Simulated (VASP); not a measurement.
# YSc (Pm-3m) in VASP: notebook, part 2 of 2

VASP 6.6.1. The steps go on from the part before.

### Step 5. Single point, PBEsol

This run uses another cell than the first one, of 27.54 Å³/atom.

Contents of INCAR:

```
PREC = Accurate
ENCUT = 520
EDIFF = 1E-6
ISMEAR = -1
SIGMA = 0.05
LREAL = False
LASPH = True
NELM = 100
ALGO = Normal
ISIF = 2
LWAVE = False
LCHARG = False
GGA = PS
NBANDS = 18
```

Contents of KPOINTS:

```
Automatic mesh
0
Gamma
  7 7 7
```

Contents of POSCAR:

```
YSc
1.0
    3.8048156096      0.0000000000      0.0000000000
    0.0000000000      3.8048156096      0.0000000000
    0.0000000000      0.0000000000      3.8048156096
Sc Y
1 1
Direct
    0.0000000000      0.0000000000      0.0000000000
    0.5000000000      0.5000000000      0.5000000000
```

Potentials or basis: VASP PAW PBE potentials, release 64 (Sc_sv, Y_sv).

Started as:

```
$ cat potpaw_PBE.64/Sc_sv/POTCAR potpaw_PBE.64/Y_sv/POTCAR > POTCAR
$ mpirun -np 1 vasp_std > vasp.out
```

OUTCAR:

```text
PREC = Accurate
   ENCUT = 520
   EDIFF = 1E-6
   ISMEAR = -1
   LREAL = False
   LASPH = True
   NELM = 100
   ISIF = 2
   GGA = PS

 ion  position               nearest neighbor table
   1  0.000  0.000  0.000-   2 3.30   2 3.30   2 3.30   2 3.30   2 3.30   2 3.30   2 3.30   2 3.30

   2  0.500  0.500  0.500-   1 3.30   1 3.30   1 3.30   1 3.30   1 3.30   1 3.30   1 3.30   1 3.30

  LATTYP: Found a simple cubic cell.
 ALAT       =     3.8048156096

  Lattice vectors:

 A1 = (   3.8048156096,   0.0000000000,   0.0000000000)
 A2 = (   0.0000000000,   3.8048156096,   0.0000000000)
 A3 = (   0.0000000000,   0.0000000000,   3.8048156096)

Analysis of symmetry for initial positions (statically):
=====================================================================
 Subroutine PRICEL returns:
 Original cell was already a primitive cell.

 Routine SETGRP: Setting up the symmetry group for a
 simple cubic supercell.

 Subroutine GETGRP returns: Found 48 space group operations
 (whereof 48 operations were pure point group operations)
 out of a pool of 48 trial point group operations.

The static configuration has the point symmetry O_h .

Analysis of symmetry for dynamics (positions and initial velocities):
=====================================================================
 Subroutine PRICEL returns:
 Original cell was already a primitive cell.

 Routine SETGRP: Setting up the symmetry group for a
 simple cubic supercell.

 Subroutine GETGRP returns: Found 48 space group operations
 (whereof 48 operations were pure point group operations)
 out of a pool of 48 trial point group operations.

The dynamic configuration has the point symmetry O_h .

 Subroutine INISYM returns: Found 48 space group operations
 (whereof 48 operations are pure point group operations),
 and found     1 'primitive' translations

----------------------------------------------------------------------------------------

                                     Primitive cell

  volume of cell :      55.0809

  direct lattice vectors                    reciprocal lattice vectors
     3.804815610  0.000000000  0.000000000     0.262824826  0.000000000  0.000000000
     0.000000000  3.804815610  0.000000000     0.000000000  0.262824826  0.000000000
     0.000000000  0.000000000  3.804815610     0.000000000  0.000000000  0.262824826

  length of vectors
     3.804815610  3.804815610  3.804815610     0.262824826  0.262824826  0.262824826

  position of ions in fractional coordinates (direct lattice)
     0.000000000  0.000000000  0.000000000
     0.500000000  0.500000000  0.500000000

  ion indices of the primitive-cell ions
   primitive index   ion index
                 1           1
                 2           2

----------------------------------------------------------------------------------------

 KPOINTS: Automatic mesh

Automatic generation of k-mesh.
 Grid dimensions read from file:
 generate k-points for:    7    7    7

 Generating k-lattice:

  Cartesian coordinates                     Fractional coordinates (reciprocal lattice)
     0.037546404  0.000000000  0.000000000     0.142857143  0.000000000  0.000000000
     0.000000000  0.037546404  0.000000000     0.000000000  0.142857143  0.000000000
     0.000000000  0.000000000  0.037546404     0.000000000  0.000000000  0.142857143

  Length of vectors
     0.037546404  0.037546404  0.037546404

  Shift w.r.t. Gamma in fractional coordinates (k-lattice)
     0.000000000  0.000000000  0.000000000

 Subroutine IBZKPT returns following result:
 ===========================================

 Found     20 irreducible k-points:

 Following reciprocal coordinates:
            Coordinates               Weight
  0.000000  0.000000  0.000000      1.000000
  0.142857  0.000000  0.000000      6.000000
  0.285714  0.000000  0.000000      6.000000
  0.428571  0.000000  0.000000      6.000000
  0.142857  0.142857  0.000000     12.000000
  0.285714  0.142857  0.000000     24.000000
[... 12 lines left out ...]
  0.428571  0.428571  0.285714     24.000000
  0.428571  0.428571  0.428571      8.000000
   k-points           NKPTS =     20   k-points in BZ     NKDIM =     20   number of bands    NBANDS=     18
   number of dos      NEDOS =    301   number of ions     NIONS =      2
   total plane-waves  NPLWV =  21952
   dimension x,y,z NGX =    28 NGY =   28 NGZ =   28
   dimension x,y,z NGXF=    56 NGYF=   56 NGZF=   56
   ions per type =               1   1
   NGX,Y,Z   is equivalent  to a cutoff of  12.23, 12.23, 12.23 a.u.
   NGXF,Y,Z  is equivalent  to a cutoff of  24.47, 24.47, 24.47 a.u.
 SYSTEM =  unknown system
   PREC   = accura    normal or accurate (medium, high low for compatibility)
   ISTART =      0    job   : 0-new  1-cont  2-samecut
   ICHARG =      2    charge: 1-file 2-atom 10-const
   ISPIN  =      1    spin polarized calculation?
   LNONCOLLINEAR =      F non collinear calculations
   LSORBIT =      F    spin-orbit coupling
   LASPH  =      T    aspherical Exc in radial PAW
   ENCUT  =  520.0 eV  38.22 Ry    6.18 a.u.   7.07  7.07  7.07*2*pi/ulx,y,z
   NELM   =    100;   NELMIN=  2; NELMDL= -5     # of ELM steps
   EDIFF  = 0.1E-05   stopping-criterion for ELM
   LREAL  =      F    real-space projection
   EDIFFG = 0.1E-04   stopping-criterion for IOM
   NSW    =      0    number of steps for IOM
   IBRION =     -1    ionic relax: 0-MD 1-quasi-New 2-CG
   NFREE  =      0    steps in history (QN), initial steepest desc. (CG)
   ISIF   =      2    stress and relaxation
   ISYM   =      2    0-nonsym 1-usesym 2-fastsym
   POTIM  = 0.5000    time-step for ionic-motion
   TEBEG  =    0.0;   TEEND  =   0.0 temperature during run
   PSTRESS=    0.0 pullay stress
   NELECT =      22.0000    total number of electrons
   NUPDOWN=      -1.0000    fix difference up-down
   EMIN   =  10.00;   EMAX   =-10.00  energy-range for DOS
   EFERMI =   0.00;   METHOD = LEGACY
   ISMEAR =    -1;   SIGMA  =   0.05  broadening in eV -4-tet -1-fermi 0-gaus
   EFERMI_NEDOS =   21; number of points for ismear=-14 and -15
   IALGO  =     38    algorithm
   IMIX   =      4    mixing-type and parameters
     AMIX     =   0.40;   BMIX     =  1.00
     AMIX_MAG =   1.60;   BMIX_MAG =  1.00
  volume/ion in A,a.u.               =      27.54       185.85
  Fermi-wavevector in a.u.,A,eV,Ry     =   1.205634  2.278318 19.776790  1.453553
  Thomas-Fermi vector in A             =   2.341325
   LORBIT       =      0    0 simple, 1 ext, 2 COOP (PROOUT), +10 PAW based schemes
   GGA     = PS    functional components
   LHFCALC =     F    Hartree Fock is set to
   AEXX    =    0.0000 exact exchange contribution
   IVDW    =     0    specifies the selected vdW correction
   LEPSILON=     F    determine dielectric tensor
   LRPA    =     F    only Hartree local field effects (RPA)
 non-spin polarized calculation
  energy-cutoff  :      520.00
  volume of cell :       55.08
 maximum number of plane-waves:      1503
   NGX = 15   NGY = 15   NGZ = 15

 number of electron      21.9999995 magnetization

 Free energy of the ion-electron system (eV)
  ---------------------------------------------------
  ext. energy  EPLUGINS =         0.00000000
  ---------------------------------------------------
  free energy    TOTEN  =       -13.24113648 eV

  energy without entropy =      -13.20926590  energy(sigma->0) =      -13.22520119

 E-fermi :   3.5103     XC(G=0):  -9.9089

 val. band max:        3.4955242211   @ k =   0.4286   0.2857   0.2857
 cond. band min:       3.5731820589   @ k =   0.4286   0.4286   0.1429
 fundamental gap:      0.0776578378
 Fermi energy:         3.5103337841

 k-point     1 :       0.0000    0.0000    0.0000
  band No.  band energies     occupation
      1     -46.0401      2.00000
      2     -38.7974      2.00000
      3     -24.7403      2.00000
      4     -24.7403      2.00000
      5     -24.7403      2.00000
      6     -18.7502      2.00000
[... 10 lines left out ...]
     17       8.4639      0.00000
     18       8.4639      0.00000
[... 379 lines left out ...]
 k-point    20 :       0.4286    0.4286    0.4286
  band No.  band energies     occupation
      1     -46.0319      2.00000
      2     -38.7679      2.00000
      3     -24.7743      2.00000
      4     -24.7734      2.00000
      5     -24.7734      2.00000
      6     -18.8960      2.00000
[... 10 lines left out ...]
     17       8.3515      0.00000
     18       8.3516      0.00000

------------------------ aborting loop because EDIFF is reached ----------------------------------------

  FORCE on cell =-STRESS in cart. coord.  units (eV):
  Direction    XX          YY          ZZ          XY          YZ          ZX
  --------------------------------------------------------------------------------------
  -------------------------------------------------------------------------------------
  Total       -0.2618918     -0.2618918     -0.2618918     -0.0000000     -0.0000000      0.0000000
  in kB       -7.6178356     -7.6178356     -7.6178356     -0.0000000     -0.0000000      0.0000000
  external PRESSURE =      -7.6178356 kB  Pullay stress =       0.0000000 kB

 VOLUME and BASIS-vectors are now :
 -----------------------------------------------------------------------------
  energy-cutoff  :      520.00
  volume of cell :       55.08
      direct lattice vectors                 reciprocal lattice vectors
     3.804815610  0.000000000  0.000000000     0.262824826  0.000000000  0.000000000
     0.000000000  3.804815610  0.000000000     0.000000000  0.262824826  0.000000000
     0.000000000  0.000000000  3.804815610     0.000000000  0.000000000  0.262824826

 POSITION                                       TOTAL-FORCE (eV/Angst)
 -----------------------------------------------------------------------------------
      0.00000      0.00000      0.00000         0.000000      0.000000      0.000000
      1.90241      1.90241      1.90241         0.000000      0.000000      0.000000
 -----------------------------------------------------------------------------------
    total drift:                                0.000000      0.000000      0.000000

  FREE ENERGIE OF THE ION-ELECTRON SYSTEM (eV)
  ---------------------------------------------------
  free  energy   TOTEN  =       -13.2411364794 eV

  energy  without entropy=      -13.2092659034  energy(sigma->0) =      -13.22520119
```

Run time: 35 s. Hardware: 1 thread of AMD EPYC 7R13, shared host; peak memory 0.15 GiB.

Results:

| Item | Value |
| --- | --- |
| Free energy | -13.2411 eV |
| Pressure | -0.8 GPa |
| Band gap on the k mesh | zero (bands 11 and 12 overlap by 0.50 eV) |

Caveat: the PAW data sets were made with another functional, which shifts forces and pressure a little.

### Step 6. Overview

| cell | k mesh | gap on the mesh (eV) | pressure (GPa) |
| --- | --- | --- | --- |
| a = 3.795 Å, 2 atoms | 6 × 6 × 6 | none | -0.1 |
| a = 3.786 Å, 2 atoms | 7 × 7 × 7 | none | -0.1 |
| a = 3.767 Å, 2 atoms | 7 × 7 × 7 | none | 0.7 |
| a = 3.805 Å, 2 atoms | 7 × 7 × 7 | none | -0.8 |

Alike in all rows: task single point; level PBEsol; potentials or basis VASP PAW PBE potentials, release 64 (Sc_sv, Y_sv); no spin polarisation; cutoff (eV) 520; smearing fermi-dirac 0.05 eV.

Caveats: the PAW data sets were made with another functional, which shifts forces and pressure a little.

Absolute energies hang on the potentials; compare differences alone.
